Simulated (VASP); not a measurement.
Method: PBEsol GGA, VASP's PBE PAW potentials (set 64) (plane waves; VASP).

The input files of a VASP run:

INCAR:
```
ALGO  =  Normal
DIPOL  =  0.5 0.5 0.5
EDIFF  =  1E-6
ENCUT  =  400
GGA  =  PS
IDIPOL  =  3
ISMEAR  =  1
LASPH  =  .TRUE.
LCHARG  =  .FALSE.
LDIPOL  =  .TRUE.
LMAXMIX  =  6
LORBIT  =  11
LREAL  =  .FALSE.
LVHAR  =  .TRUE.
LWAVE  =  .FALSE.
NELM  =  100
NELMIN  =  4
PREC  =  Normal
SIGMA  =  0.1
SYSTEM  =  Au(211) slab
```

### POSCAR
```
Au(211) slab
7.0683510
  0.9999999517   0.0000000000   0.0000000000
  0.0000000000   0.4082483349   0.0000000000
  0.0000000000   0.0000000000   3.5368248016
Au
12
Cart
  0.6771424592   0.1020620837   1.1432964622
  0.0026352105   0.3061862511   1.2369103998
  0.3270033673   0.1020620837   1.3378969000
  0.6527988506   0.3061862511   1.4815927479
  0.9989237595   0.1020620837   1.5911823530
  0.3286806370   0.3061862511   1.7086527129
  0.6713193147   0.1020620837   1.8281720887
  0.0010761922   0.3061862511   1.9456424487
  0.3472011011   0.1020620837   2.0552320538
  0.6729965844   0.3061862511   2.1989279017
  0.9973647412   0.1020620837   2.2999144019
  0.3228574925   0.3061862511   2.3935283395
```

KPOINTS:
```
Automatic
0
G
4 10 1
0 0 0
```

POTCAR, in this order: Au (PBE.64 set). Program: vasp_std. Read from the step before: WAVECAR.

The run wrote:

File OSZICAR:
```
       N       E                     dE             d eps       ncg     rms          rms(c)
DAV:   1    -0.441517899132E+02   -0.44152E+02   -0.10225E-04  2982   0.447E-02    0.158E-02
DAV:   2    -0.441517822718E+02    0.76414E-05   -0.31702E-05  3021   0.478E-02    0.104E-02
DAV:   3    -0.441517812655E+02    0.10063E-05   -0.41058E-06  2374   0.162E-02    0.294E-03
DAV:   4    -0.441517810977E+02    0.16783E-06   -0.18947E-06  1758   0.553E-03
   1 F= -.44151781E+02 E0= -.44150133E+02  d E =-.494310E-02
```

### OUTCAR
```
------------------------ aborting loop because EDIFF is reached ----------------------------------------
  FORCE on cell =-STRESS in cart. coord.  units (eV):
  Direction    XX          YY          ZZ          XY          YZ          ZX
  --------------------------------------------------------------------------------------
  Total       -4.6179816     -6.4584776     -0.4187005      0.0000000      0.0000000     -0.0550581
  in kB      -14.5101036    -20.2931036     -1.3155937      0.0000000      0.0000000     -0.1729973
  external PRESSURE =     -12.0396003 kB  Pullay stress =       0.0000000 kB
  volume of cell :      509.91
      direct lattice vectors                 reciprocal lattice vectors
     7.068350659  0.000000000  0.000000000     0.141475720  0.000000000  0.000000000
     0.000000000  2.885642526  0.000000000     0.000000000  0.346543271  0.000000000
     0.000000000  0.000000000 24.999519124     0.000000000  0.000000000  0.040000769
 POSITION                                       TOTAL-FORCE (eV/Angst)
 -----------------------------------------------------------------------------------
      4.78628      0.72141      8.08122        -0.017179      0.000000      0.038869
      0.01863      2.16423      8.74292         0.035794     -0.000000     -0.003572
      2.31137      0.72141      9.45672        -0.010587      0.000000     -0.001022
      4.61421      2.16423     10.47242         0.030068      0.000000     -0.001879
      7.06074      0.72141     11.24704        -0.051968      0.000000      0.003097
      2.32323      2.16423     12.07736         0.012525      0.000000     -0.019656
      4.74512      0.72141     12.92216        -0.012525      0.000000      0.019656
      0.00761      2.16423     13.75248         0.051968      0.000000     -0.003097
      2.45414      0.72141     14.52710        -0.030068      0.000000      0.001879
      4.75698      2.16423     15.54279         0.010587      0.000000      0.001022
      7.04972      0.72141     16.25660        -0.035794      0.000000      0.003572
      2.28207      2.16423     16.91830         0.017179      0.000000     -0.038869
 -----------------------------------------------------------------------------------
    total drift:                                0.000000      0.000000      0.000000
  FREE ENERGIE OF THE ION-ELECTRON SYSTEM (eV)
  ---------------------------------------------------
  free  energy   TOTEN  =       -44.1517810977 eV

  energy  without entropy=      -44.1468379939  energy(sigma->0) =      -44.15013340

 total charge

# of ion       s       p       d       tot
------------------------------------------
    1        0.577   0.242   8.779   9.598
    2        0.562   0.290   8.756   9.608
    3        0.548   0.305   8.744   9.597
    4        0.536   0.358   8.757   9.651
    5        0.531   0.345   8.757   9.633
    6        0.532   0.354   8.755   9.642
    7        0.532   0.354   8.755   9.642
    8        0.531   0.345   8.757   9.633
    9        0.536   0.358   8.757   9.651
   10        0.548   0.305   8.744   9.597
   11        0.562   0.290   8.756   9.608
   12        0.577   0.242   8.779   9.598
--------------------------------------------------
tot          6.571   3.790 105.096 115.458
```
(Selected blocks of OUTCAR.)

This is a static run, and its electronic steps converged. The slab's geometry is not fully relaxed: forces of up to 0.05 eV/Å remain.

The cell is a thin slab with vacuum, built from Au (fcc): (211) face.
